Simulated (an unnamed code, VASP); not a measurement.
# Two plane-wave programs on YCl3

```
Y Cl
1.0
     7.08149    0.00000    0.00000
    -3.54074    6.13275    0.00000
     0.00000    0.00000   32.00000
Y Cl
2 6
Direct
  0.33333 0.66667 0.50000
  0.66667 0.33333 0.50000
  0.36000 0.00000 0.55170
  0.00000 0.36000 0.55170
  0.64000 0.64000 0.55170
  0.64000 0.00000 0.44830
  0.00000 0.64000 0.44830
  0.36000 0.36000 0.44830
```

The cell was built by a generator and needn't be a form met in nature.

Alike in both runs: task single point; functional PBE; dispersion D3(BJ); k mesh 3 × 3 × 1; occupations gaussian, width 0.1 eV; no spin polarisation.

|  | VASP | unnamed code |
| --- | --- | --- |
| version | VASP 6.6.1 | unnamed code |
| potentials or method | VASP PAW PBE potentials, release 64 (Y_sv, Cl) | scalar-relativistic, plane waves, PAW |
| plane-wave cutoff (eV) | 520 | 420 |
| valence electrons in the cell | 64 | 64 |

```tsv
	VASP	unnamed code	unnamed code less VASP
gap on the k mesh at the Fermi level (eV)	4.45	4.44	-0.005
least direct gap on the mesh (eV)	4.47	4.47	-0.006
rms of the force components (eV/Å)	0.656	0.656	-0.0004
```

Atom by atom the forces differ by 0.000 eV/Å (rms over components). With one functional, cell and mesh, what is left measures potentials, basis and numerics.

Time and hardware:

- unnamed code: 4 s of wall time on 2 threads (processor not recorded), started by `dft run input.yaml --threads 2 --pin off --max-ram 6144MiB --backend cpu --events-out ev --progress --plain --runs-dir out`.

Each run was timed once on a host shared with other jobs, which can slow it. A run may also have computed things that aren't shown. The unnamed code was a development build. These times show the scale of the cost.
